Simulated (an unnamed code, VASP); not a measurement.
# One calculation of RbTaAs2, two programs

```
Rb Ta As
1.0
     3.79435    0.00000    0.00000
     0.00000    3.79435    0.00000
     0.00000    0.00000    7.58869
Rb Ta As
1 1 2
Direct
  0.00000 0.00000 0.00000
  0.00000 0.00000 0.50000
  0.50000 0.50000 0.25000
  0.50000 0.50000 0.75000
```

Alike in both runs: task relaxation of cell and atoms; functional PBE; k mesh 4 × 4 × 2; occupations gaussian, width 0.1 eV; no spin polarisation.

|  | VASP | unnamed code |
| --- | --- | --- |
| version | VASP 6.6.1 | unnamed code |
| potentials or method | VASP PAW PBE potentials, release 64 (Rb_sv, Ta_pv, As) | scalar-relativistic, plane waves, PAW |
| plane-wave cutoff (eV) | 600 | 420 |
| valence electrons in the cell | 30 | 52 |

```csv
,VASP,unnamed code,unnamed code less VASP
"gap on the k mesh at the Fermi level, each at its own relaxed structure (eV)",none,none,-
relaxed volume (Å³/atom),23.03,22.99,-0.032
relaxed cell length with the largest relative difference (Å),8.316,8.290,-0.0257
energy change over the relaxation (meV/atom),-889,-891,-2.8
```

A gap of «none» marks a metal or a gap that the smearing closes. The two sets of potentials don't hold the same shells in valence.

Caveats: the k mesh is coarse (spacing up to 0.41 Å⁻¹), so the values aren't converged; the volume moved by over 15 % (VASP). Spin-orbit coupling is left out, which matters for the levels of Ta.

Cost of the runs:

- unnamed code: 38 s of wall time on 1 thread of an Arm Neoverse V1, started by `dft run input.yaml --threads 1 --pin off --max-ram 2048MiB --backend cpu --events-out ev --progress --plain --runs-dir out`.

Each run was timed once on a host shared with other jobs, which can slow it. The unnamed code's time covers its whole relaxation, of 12 steps. The unnamed code was a development build.
